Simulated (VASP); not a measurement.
ZnSiP₂ (chalcopyrite) is relaxed at rising pressure, each step from the one before. Symmetry mostly holds the structure type, and other phases were not tried. The mesh follows the cell, and a change of mesh leaves a small step in the series.

Data:

```
CELL_PARAMETERS angstrom
     -2.65635     2.65635     5.18691
      2.65635    -2.65635     5.18691
      2.65635     2.65635    -5.18691
ATOMIC_POSITIONS crystal
  Zn 0.00000 0.00000 0.00000
  Zn 0.75000 0.25000 0.50000
  Si 0.50000 0.50000 0.00000
  Si 0.25000 0.75000 0.50000
  P  0.87500 0.86159 0.48659
  P  0.13841 0.62500 0.01341
  P  0.37500 0.38841 0.51341
  P  0.61159 0.12500 0.98659
```

Computed with LDA (Ceperley-Alder, Perdew-Zunger), VASP's LDA PAW potentials (set 64) (plane waves; VASP 6.6.1). Numerical set-up: 500 eV cut-off, 6×6×6 Γ-centred mesh, Gaussian smearing of 0.050 eV, potentials Zn Si P.

```json
[
 {"P (GPa)": "0", "V (Å³/atom)": "18.30", "H − H(0) (eV/atom)": "0.000", "space group": "I-42d", "gap on the mesh (eV)": "1.11", "k-mesh": "6×6×6"},
 {"P (GPa)": "5", "V (Å³/atom)": "…", "H − H(0) (eV/atom)": "…", "space group": "I-42d", "gap on the mesh (eV)": "1.00", "k-mesh": "6×6×6"},
 {"P (GPa)": "10", "V (Å³/atom)": "…", "H − H(0) (eV/atom)": "…", "space group": "I-42d", "gap on the mesh (eV)": "0.91", "k-mesh": "6×6×6"},
 {"P (GPa)": "20", "V (Å³/atom)": "15.78", "H − H(0) (eV/atom)": "2.108", "space group": "I-42d", "gap on the mesh (eV)": "0.74", "k-mesh": "6×6×6"},
 {"P (GPa)": "30", "V (Å³/atom)": "15.00", "H − H(0) (eV/atom)": "3.067", "space group": "I-42d", "gap on the mesh (eV)": "0.59", "k-mesh": "6×6×6"},
 {"P (GPa)": "45", "V (Å³/atom)": "14.09", "H − H(0) (eV/atom)": "4.427", "space group": "I-42d", "gap on the mesh (eV)": "0.39", "k-mesh": "7×7×7"}
]
```

### Question
Fill in the missing entries.

### Answer

- 5, V (Å³/atom): 17.47
- 5, H − H(0) (eV/atom): 0.558
- 10, V (Å³/atom): 16.80
- 10, H − H(0) (eV/atom): 1.092

Pressures at which the relaxation failed are left out.

The compound is ZnSiP2 in the chalcopyrite structure.
